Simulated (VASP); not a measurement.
Level of theory: PBE GGA with D4 dispersion, VASP's PBE PAW potentials (set 64) (plane waves; VASP).

A VASP calculation is set up with these files.

POSCAR:
```
HgS
1
    0.0000000000     2.9629795121     2.9629795121
    2.9629795121     0.0000000000     2.9629795121
    2.9629795121     2.9629795121     0.0000000000
Hg S
1 1
Direct
  0.0000000000   0.0000000000   0.0000000000
  0.2500000000   0.2500000000   0.2500000000
```

### INCAR
```
SYSTEM = HgS
PREC = Accurate
ENCUT = 520
EDIFF = 1E-7
NELM = 100
ALGO = Normal
LREAL = .FALSE.
LASPH = .TRUE.
ISMEAR = 0
SIGMA = 0.05
GGA = PE
IVDW = 13
LMAXMIX = 6
LWAVE = .FALSE.
LCHARG = .FALSE.
LORBIT = 11
ICHARG = 11
```

File KPOINTS:
```
k-points along high-symmetry lines
15
Line-mode
Reciprocal
  0.000000   0.000000   0.000000 ! GAMMA
 -0.500000  -0.500000   0.000000 ! X

 -0.500000  -0.500000   0.000000 ! X
 -0.375000  -0.375000   0.250000 ! U

 -0.375000  -0.000000   0.375000 ! K
  0.000000   0.000000   0.000000 ! GAMMA

  0.000000   0.000000   0.000000 ! GAMMA
 -0.000000  -0.000000   0.500000 ! L

 -0.000000  -0.000000   0.500000 ! L
 -0.500000  -0.250000   0.250000 ! W

 -0.500000  -0.250000   0.250000 ! W
 -0.500000  -0.500000   0.000000 ! X
```

POTCAR, in this order: Hg S (PBE.64 set). Program: vasp_std. Read from the step before: CHGCAR.

What VASP printed:

**OSZICAR**
```
       N       E                     dE             d eps       ncg     rms          rms(c)
DAV:   1     0.115833808910E+03    0.11583E+03   -0.89275E+03  2348   0.125E+03
DAV:   2     0.103761934174E+01   -0.11480E+03   -0.10907E+03  2695   0.290E+02
DAV:   3    -0.374384203966E+01   -0.47815E+01   -0.47539E+01  2840   0.599E+01
DAV:   4    -0.377915120907E+01   -0.35309E-01   -0.35263E-01  2645   0.534E+00
DAV:   5    -0.377967781895E+01   -0.52661E-03   -0.52658E-03  2805   0.636E-01
DAV:   6    -0.377968916207E+01   -0.11343E-04   -0.11343E-04  2780   0.872E-02
DAV:   7    -0.377968946411E+01   -0.30205E-06   -0.30187E-06  2800   0.133E-02
DAV:   8    -0.377968947245E+01   -0.83394E-08   -0.85115E-08  2237   0.213E-03
   1 F= -.44180563E+01 E0= -.44164359E+01  d E =-.324081E-02
```

File OUTCAR:
```
 val. band max:        1.7537028883   @ k =   0.0000   0.0000   0.0000

 cond. band min:       1.9002834336   @ k =   0.0000   0.0000   0.0357



 k-point     1 :       0.0000    0.0000    0.0000
  band No.  band energies     occupation
      1     -11.2486      2.00000
      2      -5.1157      2.00000
      3      -5.1157      2.00000
      4      -5.1157      2.00000
      5      -4.2792      2.00000
      6      -4.2792      2.00000
      7       1.2600      2.00000
      8       1.7537      1.49480
      9       1.7537      1.49480
     10       1.7537      1.49480
     11       7.8356      0.00000
     12       7.8356      0.00000
     13       7.8356      0.00000

 k-point     2 :      -0.0357   -0.0357    0.0000
  band No.  band energies     occupation
      1     -11.2406      2.00000
      2      -5.1164      2.00000
      3      -5.1101      2.00000
      4      -5.1101      2.00000
      5      -4.2817      2.00000
      6      -4.2774      2.00000
      7       1.0598      2.00000
      8       1.7213      1.88633
      9       1.7213      1.88633
     10       1.9623      0.00000
     11       7.7428      0.00000
     12       7.8733      0.00000
     13       7.8733      0.00000

 k-point     3 :      -0.0714   -0.0714    0.0000
  band No.  band energies     occupation
      1     -11.2171      2.00000
      2      -5.1181      2.00000
      3      -5.0934      2.00000
      4      -5.0934      2.00000
      5      -4.2893      2.00000
      6      -4.2722      2.00000
      7       0.7284      2.00000
      8       1.6273      1.99998
      9       1.6273      1.99998
     10       2.3170      0.00000
     11       7.5012      0.00000
     12       7.9839      0.00000
     13       7.9839      0.00000

 k-point     4 :      -0.1071   -0.1071    0.0000
  band No.  band energies     occupation
      1     -11.1791      2.00000
      2      -5.1194      2.00000
      3      -5.0659      2.00000
      4      -5.0659      2.00000
...
```

The density is held fixed in this step, so its total energy and stress have no physical meaning. Unless said otherwise, spin-orbit coupling is left out, though it shifts the bands of the heavy elements here.

The compound is HgS in the zinc blende structure, metacinnabar; cinnabar is the stable form. It was relaxed first.
